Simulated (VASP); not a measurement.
These are PBE GGA, VASP's PBE PAW potentials (set 64) (plane waves; VASP) values and carry that method's errors.

VASP input:

**POSCAR**
```
V
1
   -1.5464830000     1.5425200000     1.5024300000
    1.5464830000    -1.5425200000     1.5024300000
    1.5464830000     1.5425200000    -1.5024300000
V
1
Direct
  0.0000000000   0.0000000000   0.0000000000
```

File KPOINTS:
```
kpoints
0
G
15 15 15
```

### INCAR
```
ALGO  =  Normal
EDIFF  =  1E-6
ENCUT  =  400
GGA  =  PE
ISIF  =  2
ISMEAR  =  1
ISYM  =  1
LASPH  =  .TRUE.
LCHARG  =  .FALSE.
LMAXMIX  =  4
LREAL  =  .FALSE.
LWAVE  =  .FALSE.
NELM  =  100
PREC  =  Accurate
SIGMA  =  0.1
SYSTEM  =  V
```

POTCAR, in this order: V_sv (PBE.64 set). Program: vasp_std.

Problem. What will the output report for the number of irreducible k-points (NKPTS), number of bands (NBANDS), largest plane-wave count, number of space-group operations, FFT grid (NGX, NGY, NGZ)?

Solution. 
The number of irreducible k-points (NKPTS) is 512 and the number of bands (NBANDS) comes out as 10. The largest plane-wave count is 268, the number of space-group operations comes out as 8 and the FFT grid (NGX, NGY, NGZ) is 18 × 18 × 18.

The crystal is bcc V with its cell strained to body-centred orthorhombic (Immm), which lowers the symmetry. The cell was not relaxed at this level. The run is one of a series of settings (ISYM = 1 against the base run), some of them coarse on purpose. The run is not spin-polarised, so no magnetic state was tried.
